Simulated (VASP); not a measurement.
Output of a VASP run:

OUTCAR:
```
 ion  position               nearest neighbor table
   1  0.000  0.000  0.000-   2 2.33   3 2.33   2 2.33   3 2.33   3 2.33   3 2.33   2 2.33   2 2.33
                             3 2.33   3 2.33   2 2.33   2 2.33
   2  0.333  0.667  0.500-   3 1.69   3 1.69   3 1.69   1 2.33   1 2.33   1 2.33   1 2.33   1 2.33
                             1 2.33
   3  0.667  0.333  0.500-   2 1.69   2 1.69   2 1.69   1 2.33   1 2.33   1 2.33   1 2.33   1 2.33
                             1 2.33
  LATTYP: Found a hexagonal cell.
 ALAT       =     2.9351728493
 C/A-ratio  =     1.0900990525
 Subroutine PRICEL returns:
 Original cell was already a primitive cell.
 Subroutine GETGRP returns: Found 24 space group operations
The static configuration has the point symmetry D_6h.
The dynamic configuration has the point symmetry D_6h.
 Subroutine INISYM returns: Found 24 space group operations
 Subroutine IBZKPT returns following result:
 Found     95 irreducible k-points:

 Following reciprocal coordinates:
            Coordinates               Weight
  0.000000  0.000000  0.000000      1.000000
  0.083333  0.000000  0.000000      6.000000
  0.166667  0.000000  0.000000      6.000000
  0.250000  0.000000  0.000000      6.000000
  0.333333  0.000000  0.000000      6.000000
  0.416667  0.000000  0.000000      6.000000
  0.500000  0.000000  0.000000      3.000000
  0.083333  0.083333  0.000000      6.000000
  0.166667  0.083333  0.000000     12.000000
  0.250000  0.083333  0.000000     12.000000
  0.333333  0.083333  0.000000     12.000000
  0.416667  0.083333  0.000000     12.000000
  0.166667  0.166667  0.000000      6.000000
  0.250000  0.166667  0.000000     12.000000
  0.333333  0.166667  0.000000     12.000000
  0.416667  0.166667  0.000000      6.000000
  0.250000  0.250000  0.000000      6.000000
  0.333333  0.250000  0.000000     12.000000
  0.333333  0.333333  0.000000      2.000000
  0.000000  0.000000  0.111111      2.000000
  0.083333  0.000000  0.111111     12.000000
  0.166667  0.000000  0.111111     12.000000
  0.250000  0.000000  0.111111     12.000000
  0.333333  0.000000  0.111111     12.000000
  0.416667  0.000000  0.111111     12.000000
  0.500000  0.000000  0.111111      6.000000
  0.083333  0.083333  0.111111     12.000000
  0.166667  0.083333  0.111111     24.000000
  0.250000  0.083333  0.111111     24.000000
  0.333333  0.083333  0.111111     24.000000
  0.416667  0.083333  0.111111     24.000000
  0.166667  0.166667  0.111111     12.000000
  0.250000  0.166667  0.111111     24.000000
  0.333333  0.166667  0.111111     24.000000
  0.416667  0.166667  0.111111     12.000000
  0.250000  0.250000  0.111111     12.000000
  0.333333  0.250000  0.111111     24.000000
  0.333333  0.333333  0.111111      4.000000
  0.000000  0.000000  0.222222      2.000000
  0.083333  0.000000  0.222222     12.000000
   k-points           NKPTS =     95   k-points in BZ     NKDIM =     95   number of bands    NBANDS=      8
   number of dos      NEDOS =    301   number of ions     NIONS =      3
   total plane-waves  NPLWV =  13824
   dimension x,y,z NGX =    24 NGY =   24 NGZ =   24
   dimension x,y,z NGXF=    48 NGYF=   48 NGZF=   48
   ions per type =               1   2
   PREC   = accura    normal or accurate (medium, high low for compatibility)
   ISTART =      0    job   : 0-new  1-cont  2-samecut
   ICHARG =      2    charge: 1-file 2-atom 10-const
   ISPIN  =      1    spin polarized calculation?
   LNONCOLLINEAR =      F non collinear calculations
   LSORBIT =      F    spin-orbit coupling
   INIWAV =      1    electr: 0-lowe 1-rand  2-diag
   ENCUT  =  520.0 eV  38.22 Ry    6.18 a.u.   5.46  5.46  5.95*2*pi/ulx,y,z
   NELM   =    100;   NELMIN=  2; NELMDL= -5     # of ELM steps
   EDIFF  = 0.1E-06   stopping-criterion for ELM
   LREAL  =      F    real-space projection
   NLSPLINE    = F    spline interpolate recip. space projectors
   LMAXMIX     =    2 max onsite mixed and CHGCAR
...
```

### OSZICAR
```
...
DAV:   3    -0.352357302669E+00   -0.29259E+01   -0.27964E+01  2848   0.859E+01
DAV:   4    -0.431196124921E+00   -0.78839E-01   -0.78729E-01  2920   0.139E+01
DAV:   5    -0.433020092543E+00   -0.18240E-02   -0.18200E-02  2928   0.210E+00    0.665E+00
DAV:   6     0.294654905601E+03    0.29509E+03   -0.16901E+05  1520   0.469E+06    0.440E+00
DAV:   7    -0.210880079576E+02   -0.31574E+03   -0.23617E+01  1744   0.711E+01    0.130E+00
DAV:   8    -0.211450943333E+02   -0.57086E-01   -0.92602E-02  2496   0.393E+00    0.984E-01
DAV:   9    -0.211402314623E+02    0.48629E-02   -0.32577E-02  1800   0.170E+00    0.264E-01
DAV:  10    -0.211288513603E+02    0.11380E-01   -0.33114E-02  1744   0.191E+00    0.188E-01
DAV:  11    -0.211575380740E+02   -0.28687E-01   -0.16609E-02  1728   0.134E+00    0.896E-02
DAV:  12    -0.211578159451E+02   -0.27787E-03   -0.34837E-04  2264   0.223E-01    0.224E-02
DAV:  13    -0.211584311306E+02   -0.61519E-03   -0.35245E-04  1680   0.183E-01    0.597E-03
DAV:  14    -0.211585254051E+02   -0.94275E-04   -0.50460E-05  1752   0.966E-02    0.134E-02
DAV:  15    -0.211585274776E+02   -0.20726E-05   -0.46189E-06  2024   0.248E-02    0.662E-03
DAV:  16    -0.211585287034E+02   -0.12257E-05   -0.56248E-07  1872   0.904E-03    0.340E-03
DAV:  17    -0.211585285192E+02    0.18424E-06   -0.90313E-08  1320   0.393E-03    0.157E-03
DAV:  18    -0.211585286462E+02   -0.12709E-06   -0.44006E-09   976   0.939E-04    0.976E-04
DAV:  19    -0.211585286141E+02    0.32112E-07   -0.21499E-09   880   0.531E-04
   1 F= -.21158529E+02 E0= -.21158523E+02  d E =-.211585E+02
       N       E                     dE             d eps       ncg     rms          rms(c)
DAV:   1    -0.211627420470E+02   -0.42134E-02   -0.10401E-01  2176   0.287E+00    0.208E-01
DAV:   2    -0.211603560293E+02    0.23860E-02   -0.51154E-03  1928   0.521E-01    0.103E-01
DAV:   3    -0.211601155022E+02    0.24053E-03   -0.20382E-03  1848   0.293E-01    0.318E-02
DAV:   4    -0.211600668096E+02    0.48693E-04   -0.10298E-04  1784   0.908E-02    0.164E-02
DAV:   5    -0.211600644457E+02    0.23640E-05   -0.10544E-04  1712   0.919E-02    0.933E-03
DAV:   6    -0.211601136344E+02   -0.49189E-04   -0.36129E-05  1656   0.504E-02    0.237E-03
DAV:   7    -0.211601150121E+02   -0.13776E-05   -0.27808E-06  1672   0.143E-02    0.143E-03
DAV:   8    -0.211601166713E+02   -0.16592E-05   -0.10253E-06  1816   0.854E-03    0.315E-04
DAV:   9    -0.211601166306E+02    0.40754E-07   -0.31902E-08   896   0.199E-03
   2 F= -.21160117E+02 E0= -.21159790E+02  d E =-.158802E-02
       N       E                     dE             d eps       ncg     rms          rms(c)
DAV:   1    -0.211613030705E+02   -0.11864E-02   -0.14602E-02  2192   0.107E+00    0.786E-02
DAV:   2    -0.211609586215E+02    0.34445E-03   -0.73381E-04  1856   0.197E-01    0.390E-02
DAV:   3    -0.211609230900E+02    0.35531E-04   -0.30757E-04  1880   0.113E-01    0.114E-02
DAV:   4    -0.211609174397E+02    0.56503E-05   -0.14036E-05  1760   0.337E-02    0.640E-03
DAV:   5    -0.211609165885E+02    0.85117E-06   -0.15017E-05  1728   0.346E-02    0.332E-03
DAV:   6    -0.211609240215E+02   -0.74330E-05   -0.49929E-06  1616   0.189E-02    0.780E-04
DAV:   7    -0.211609242520E+02   -0.23045E-06   -0.33408E-07  1632   0.508E-03    0.632E-04
DAV:   8    -0.211609244385E+02   -0.18652E-06   -0.21117E-07  1520   0.383E-03    0.124E-04
DAV:   9    -0.211609244790E+02   -0.40496E-07   -0.50797E-09   816   0.791E-04
   3 F= -.21160924E+02 E0= -.21160674E+02  d E =-.239586E-02
```

File OUTCAR:
```
------------------------ aborting loop because EDIFF is reached ----------------------------------------
  FORCE on cell =-STRESS in cart. coord.  units (eV):
  Direction    XX          YY          ZZ          XY          YZ          ZX
  --------------------------------------------------------------------------------------
  Total        1.8904798      1.8904791      1.8893793     -0.0000000      0.0000000      0.0000000
  in kB      126.8775962    126.8775493    126.8037388     -0.0000000      0.0000000      0.0000000
  external PRESSURE =     126.8529614 kB  Pullay stress =       0.0000000 kB
  volume of cell :       23.87
      direct lattice vectors                 reciprocal lattice vectors
     1.471790175 -2.549214889  0.000000000     0.339722339 -0.196138820  0.000000000
     1.471790175  2.549214889  0.000000000     0.339722339  0.196138820  0.000000000
    -0.000000000  0.000000000  3.181378453    -0.000000000 -0.000000000  0.314329155
 POSITION                                       TOTAL-FORCE (eV/Angst)
 -----------------------------------------------------------------------------------
      0.00000     -0.00000      0.00000         0.000000      0.000000      0.000000
      1.47179      0.84974      1.59069        -0.000000     -0.000000      0.000000
      1.47179     -0.84974      1.59069         0.000000     -0.000000     -0.000000
 -----------------------------------------------------------------------------------
    total drift:                               -0.000000      0.000000      0.000000
  FREE ENERGIE OF THE ION-ELECTRON SYSTEM (eV)
  ---------------------------------------------------
  free  energy   TOTEN  =       -21.1609244790 eV

  energy  without entropy=      -21.1601737288  energy(sigma->0) =      -21.16067423

 reached required accuracy - stopping structural energy minimisation
```
(Selected blocks of OUTCAR.)

**POSCAR**
```
AlB2
1
    1.4675866193    -2.5419341396     0.0000000000
    1.4675866193     2.5419341396     0.0000000000
    0.0000000000     0.0000000000     3.1996291419
Al B
1 2
Direct
  0.0000000000   0.0000000000   1.0000000000
  0.3333330000   0.6666670000   0.5000000000
  0.6666670000   0.3333330000   0.5000000000
```

Q: Reconstruct the remaining input files.

A: Several could match; the one computed here: the input of the run itself, revTPSS meta-GGA, plane waves, VASP's PBE PAW potentials (set 64).

### KPOINTS
```
Automatic mesh
0
Gamma
12 12 9
0 0 0
```

### INCAR
```
LWAVE=F
LREAL=F
ALGO=Normal
EDIFFG=-0.01   ! ionic stop
EDIFF=1E-7   ! SCF stop (eV)
NSW=30   ! most ionic steps
METAGGA=RTPSS
IBRION=2   ! conjugate gradients
LMIXTAU=T
SIGMA=0.1
LCHARG=F
ENCUT=520
NELM=100   ! most electronic steps
SYSTEM=AlB2
ISMEAR=1
LASPH=T   ! aspherical one-centre terms
PREC=Accurate
ISIF=4   ! ions and shape, fixed volume
```

POTCAR, in this order: Al B (PBE.64 set). Program: vasp_std.

The compound is AlB2 in the AlB2 type structure. This cell is one point of a volume scan, at 0.94 of the reference volume. Symmetry was kept, so distortions that lower it aren't found. The electron count is odd and the run is not spin-polarised, which forces a metal.
